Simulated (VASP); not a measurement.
Computed with PBE GGA, VASP's PBE PAW potentials (set 64) (plane waves; VASP).

The input files of a VASP run:

POSCAR:
```
Ni3Al
1
    3.5700000000     0.0000000000     0.0000000000
    0.0000000000     3.5700000000     0.0000000000
    0.0000000000     0.0000000000     3.5700000000
Al Ni
1 3
Direct
  0.0000000000   0.0000000000   0.0000000000
  0.0000000000   0.5000000000   0.5000000000
  0.5000000000   0.0000000000   0.5000000000
  0.5000000000   0.5000000000   0.0000000000
```

### INCAR
```
SYSTEM = Ni3Al
PREC = Accurate; ENCUT = 520; LREAL = .False.
LASPH = .True.
EDIFF = 1E-6; NELM = 100; ALGO = Normal
LMAXMIX = 4
ISMEAR = 1; SIGMA = 0.1
GGA = PE
MAGMOM = 0.0 3*0.5
ISPIN = 2
IBRION = 2; NSW = 60; ISIF = 3
EDIFFG = -0.02
LWAVE = .False.; LCHARG = .False.; LORBIT = 10
```

KPOINTS:
```
kpoints
0
G
8 8 8
```

POTCAR, in this order: Al Ni (PBE.64 set). Program: vasp_std.

Output

OSZICAR:
```
       N       E                     dE             d eps       ncg     rms          rms(c)
DAV:   1     0.188637759032E+03    0.18864E+03   -0.14598E+04  2972   0.199E+03
DAV:   2    -0.164832041950E+02   -0.20512E+03   -0.19693E+03  2945   0.355E+02
DAV:   3    -0.258878562780E+02   -0.94047E+01   -0.88577E+01  3236   0.104E+02
DAV:   4    -0.260502395006E+02   -0.16238E+00   -0.16173E+00  3480   0.123E+01
DAV:   5    -0.260556277165E+02   -0.53882E-02   -0.53878E-02  3554   0.208E+00    0.195E+01
DAV:   6    -0.271532346032E+02   -0.10976E+01   -0.66751E+01  3318   0.135E+02    0.215E+01
DAV:   7    -0.219227687415E+02    0.52305E+01   -0.20097E+01  3299   0.733E+01    0.244E+00
DAV:   8    -0.219143734979E+02    0.83952E-02   -0.44089E-01  3080   0.553E+00    0.159E+00
DAV:   9    -0.218947379129E+02    0.19636E-01   -0.51575E-02  3755   0.322E+00    0.538E-01
DAV:  10    -0.218940705498E+02    0.66736E-03   -0.34903E-03  3531   0.652E-01    0.147E-01
DAV:  11    -0.218938947667E+02    0.17578E-03   -0.21668E-04  3502   0.172E-01    0.901E-02
DAV:  12    -0.218938531514E+02    0.41615E-04   -0.94272E-05  3952   0.128E-01    0.436E-02
DAV:  13    -0.218938476106E+02    0.55408E-05   -0.11809E-05  3267   0.539E-02    0.152E-02
DAV:  14    -0.218938471350E+02    0.47564E-06   -0.37698E-06  3011   0.251E-02
   1 F= -.21893847E+02 E0= -.21893407E+02  d E =-.218938E+02  mag=     0.7580
       N       E                     dE             d eps       ncg     rms          rms(c)
DAV:   1    -0.219070327775E+02   -0.13185E-01   -0.12693E-01  2990   0.566E+00    0.107E+00
DAV:   2    -0.219112456999E+02   -0.42129E-02   -0.19557E-01  3342   0.731E+00    0.115E+00
DAV:   3    -0.218941193628E+02    0.17126E-01   -0.64849E-02  3313   0.431E+00    0.129E-01
DAV:   4    -0.218939605447E+02    0.15882E-03   -0.11668E-03  3114   0.295E-01    0.768E-02
DAV:   5    -0.218939141115E+02    0.46433E-04   -0.64248E-05  3978   0.117E-01    0.235E-02
DAV:   6    -0.218939114938E+02    0.26178E-05   -0.97980E-06  3980   0.374E-02    0.940E-03
DAV:   7    -0.218939107225E+02    0.77123E-06   -0.18865E-06  2095   0.179E-02
   2 F= -.21893911E+02 E0= -.21893459E+02  d E =-.635876E-04  mag=     0.7559
       N       E                     dE             d eps       ncg     rms          rms(c)
DAV:   1    -0.218963289644E+02   -0.24175E-02   -0.22402E-02  2995   0.238E+00    0.450E-01
DAV:   2    -0.218970375540E+02   -0.70859E-03   -0.34552E-02  3347   0.306E+00    0.479E-01
DAV:   3    -0.218940335060E+02    0.30040E-02   -0.11512E-02  3326   0.182E+00    0.571E-02
DAV:   4    -0.218939969115E+02    0.36595E-04   -0.20974E-04  3066   0.121E-01    0.296E-02
DAV:   5    -0.218939925936E+02    0.43178E-05   -0.79372E-06  3738   0.356E-02    0.867E-03
DAV:   6    -0.218939926433E+02   -0.49638E-07   -0.13109E-06  1770   0.152E-02
   3 F= -.21893993E+02 E0= -.21893545E+02  d E =-.145508E-03  mag=     0.7568
```

File OUTCAR:
```
------------------------ aborting loop because EDIFF is reached ----------------------------------------
  FORCE on cell =-STRESS in cart. coord.  units (eV):
  Direction    XX          YY          ZZ          XY          YZ          ZX
  --------------------------------------------------------------------------------------
  Total        0.0060456      0.0060456      0.0060456      0.0000000      0.0000000     -0.0000000
  in kB        0.2134062      0.2134062      0.2134062      0.0000000      0.0000000     -0.0000000
  external PRESSURE =       0.2134062 kB  Pullay stress =       0.0000000 kB
  volume of cell :       45.39
      direct lattice vectors                 reciprocal lattice vectors
     3.567087852  0.000000000 -0.000000000     0.280340727 -0.000000000 -0.000000000
     0.000000000  3.567087852  0.000000000    -0.000000000  0.280340727 -0.000000000
     0.000000000  0.000000000  3.567087852     0.000000000 -0.000000000  0.280340727
 POSITION                                       TOTAL-FORCE (eV/Angst)
 -----------------------------------------------------------------------------------
      0.00000      0.00000      0.00000        -0.000000     -0.000000      0.000000
      0.00000      1.78354      1.78354         0.000000      0.000000      0.000000
      1.78354      0.00000      1.78354        -0.000000      0.000000      0.000000
      1.78354      1.78354      0.00000        -0.000000     -0.000000      0.000000
 -----------------------------------------------------------------------------------
    total drift:                                0.000000      0.000000      0.000000
  FREE ENERGIE OF THE ION-ELECTRON SYSTEM (eV)
  ---------------------------------------------------
  free  energy   TOTEN  =       -21.8939926433 eV

  energy  without entropy=      -21.8926511012  energy(sigma->0) =      -21.89354546

 total charge

# of ion       s       p       d       tot
------------------------------------------
    1        0.408   0.389   0.000   0.798
    2        0.491   0.511   8.377   9.379
    3        0.491   0.511   8.377   9.379
    4        0.491   0.511   8.377   9.379
--------------------------------------------------
tot          1.880   1.924  25.132  28.936

 magnetization (x)

# of ion       s       p       d       tot
------------------------------------------
    1       -0.000  -0.008   0.000  -0.009
    2       -0.003  -0.010   0.283   0.270
    3       -0.003  -0.010   0.283   0.270
    4       -0.003  -0.010   0.283   0.270
--------------------------------------------------
tot         -0.010  -0.038   0.849   0.802

 reached required accuracy - stopping structural energy minimisation
```
(Selected blocks of OUTCAR.)

### CONTCAR
```
Ni3Al
   1.00000000000000
     3.5670878515522140    0.0000000000000000   -0.0000000000000000
     0.0000000000000000    3.5670878515522140    0.0000000000000000
     0.0000000000000000    0.0000000000000000    3.5670878515522140
  Al              Ni
     1     3
Direct
     0.0000000000000000    0.0000000000000000    0.0000000000000000
     0.0000000000000000    0.5000000000000000    0.5000000000000000
     0.5000000000000000    0.0000000000000000    0.5000000000000000
     0.5000000000000000    0.5000000000000000    0.0000000000000000
```

The compound is Ni3Al in the L1_2 structure. This run relaxes it. Symmetry was kept, so distortions that lower it aren't found. The start is an ideal cell with a lattice constant of 3.57 Å.
